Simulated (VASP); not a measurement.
Write the native input for VASP 6.6.1 that does the following.

| Quantity | Value |
| --- | --- |
| Task | single point |
| Functional | LDA |
| Potentials or basis | VASP PAW LDA potentials, release 64 (Th, N) |
| Cutoff | 520 eV |
| k mesh | 6 × 6 × 6 |
| Occupations | gaussian, width 0.05 eV |
| Spin | no spin polarisation |
| Dipole correction | no |
| Further INCAR settings | ALGO = Normal; EDIFF = 1e-06; NBANDS = 16 |

The structure of ThN lies in POSCAR:

```
ThN
1.0
    0.0000000000      2.9698503101      2.9698503101
    2.9698503101      0.0000000000      2.9698503101
    2.9698503101      2.9698503101      0.0000000000
Th N
1 1
Direct
    0.0000000000      0.0000000000      0.0000000000
    0.2500000000      0.2500000000      0.2500000000
```

The cell comes from a database or a generator and needn't be the stable form of this composition.

The input as run:

INCAR

```
SYSTEM = ThN
ALGO = Normal ; EDIFF = 1E-6
ENCUT = 520 ; GGA = CA
ISIF = 2 ; ISMEAR = 0
LASPH = .TRUE. ; LCHARG = .FALSE.
LREAL = .FALSE. ; LWAVE = .FALSE.
NBANDS = 16 ; NELM = 100
PREC = Accurate ; SIGMA = 0.05
```

KPOINTS

```
k-points
0
G
  6 6 6
  0 0 0
```

Potentials or basis: VASP PAW LDA potentials, release 64 (Th, N).

Run with:

```bash
$ cat potpaw_LDA.64/Th/POTCAR potpaw_LDA.64/N/POTCAR > POTCAR
$ mpirun -np 1 vasp_std > vasp.out
```

Results of the run:

```yaml
Pressure: -20.0 GPa
Band_gap_on_the_k_mesh: none (metal or under the smearing width)
```

Caveat: so large a pressure means that the cell lies far from this level's equilibrium, or that cutoff or potentials fall short; spin-orbit coupling is left out, which moves the levels of the heavy elements.

Wall time 10 s on 1 thread of AMD EPYC 9R45 (Zen 5), with other jobs on the host, peak memory 0.13 GiB.
